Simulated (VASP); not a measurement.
Computed with PBEsol GGA, VASP's PBE PAW potentials (set 64) (plane waves; VASP).

VASP input:

File POSCAR:
```
Ga
1
    1.6494133416     0.9522885932     3.8274896846
   -1.6494133416     0.9522885932     3.8274896846
    0.0000000000    -1.9045783302     3.8274897462
Ga
2
Direct
  0.2499982805   0.2499982805   0.2499982807
  0.7500017195   0.7500017195   0.7500017193
```

### INCAR
```
! general
SYSTEM  = Ga
PREC    = Accurate
ENCUT   = 400   ! plane-wave cut-off (eV)
LREAL   = .FALSE.   ! projection in real space or not
LASPH   = .TRUE.   ! aspherical one-centre terms
SYMPREC = 1E-4

! electronic loop
EDIFF   = 1E-6
NELM    = 100
ALGO    = Normal
LMAXMIX = 4

! smearing
ISMEAR  = 1
SIGMA   = 0.1

! functional
GGA     = PS   ! PBEsol

! ions
IBRION  = 2
NSW     = 60
ISIF    = 3   ! ions, shape and volume
EDIFFG  = -0.01

! output
LWAVE   = .FALSE.
LCHARG  = .FALSE.
```

KPOINTS:
```
Automatic mesh
0
Gamma
12 12 12
0 0 0
```

POTCAR, in this order: Ga_d (PBE.64 set). Program: vasp_std.

Question: Predict the energy per atom (σ→0), volume per atom, band gap (on the k-mesh).

Answer: 
| Quantity | Result |
|---|---|
| energy per atom (σ→0) | -3.326 eV/atom |
| band gap (on the k-mesh) | none (metal, semimetal or under 0.01 eV) |
| volume per atom | 17.99 Å³/atom |

OSZICAR:
```
...
   1 F= -.66523907E+01 E0= -.66522406E+01  d E =-.665239E+01
       N       E                     dE             d eps       ncg     rms          rms(c)
DAV:   1    -0.665422500092E+01   -0.18341E-02   -0.23506E-02  6610   0.270E+00    0.247E-01
DAV:   2    -0.665280518846E+01    0.14198E-02   -0.27761E-03  7392   0.968E-01    0.109E-01
DAV:   3    -0.665247784670E+01    0.32734E-03   -0.37609E-04  7814   0.335E-01    0.246E-02
DAV:   4    -0.665243697940E+01    0.40867E-04   -0.45319E-05  7320   0.110E-01    0.732E-04
DAV:   5    -0.665243703040E+01   -0.51000E-07   -0.74422E-07  4568   0.992E-03
   2 F= -.66524370E+01 E0= -.66522906E+01  d E =-.462851E-04
```

The structure was generated: Ga was put into the A7 type (R-3m), which need not be its known phase. This run relaxes it. Symmetry was kept, so distortions that lower it aren't found. The start is the result of an earlier pass, in which the A7 pairing of layers vanished: with the atoms at x = 0.25, each has six equally distant neighbours, and the result is that of a simple rhombohedral lattice with one atom per primitive cell.
